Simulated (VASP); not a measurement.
Consider the following.

```
Li2Se
1.0
    0.00000     2.93260     2.93260
    2.93260     0.00000     2.93260
    2.93260     2.93260     0.00000
Li Se
2 1
Direct
  0.75306   0.73854   0.73827
  0.21859   0.26682   0.25807
  0.02835   0.99463   0.00365
```

Calculation: PBE GGA, VASP's PBE PAW potentials (set 64) (plane waves; VASP). Numerical set-up: 400 eV cut-off, 10×10×10 Γ-centred mesh, Fermi-Dirac smearing of 0.050 eV, potentials Li_sv Se.

**Question.** The ions are relaxed. Give the cell that the relaxation ends in.

**Answer.** 
```
Li2Se
1.0
    0.00000     2.93260     2.93260
    2.93260     0.00000     2.93260
    2.93260     2.93260     0.00000
Li Se
2 1
Cartesian
  4.39536   4.40013   4.40119
  1.46875   1.46658   1.46731
  2.93367   2.93108   5.86188
```
Space group Fm-3m (225), at a tolerance of 0.03 Å.

**Question.** How much energy does the relaxation gain?

**Answer.** The energy (σ→0) changes by -23.7 meV/atom, in 7 ionic steps.

The structure comes from a computed database's Li2Se entry; how it stands against other phases isn't given here. In the starting cell atoms are displaced from their ideal sites. This run relaxes the ions in a fixed cell. The run is one of a series of settings (EDIFFG = -0.03, IBRION = 2, NSW = 50 against the base run), some of them coarse on purpose.
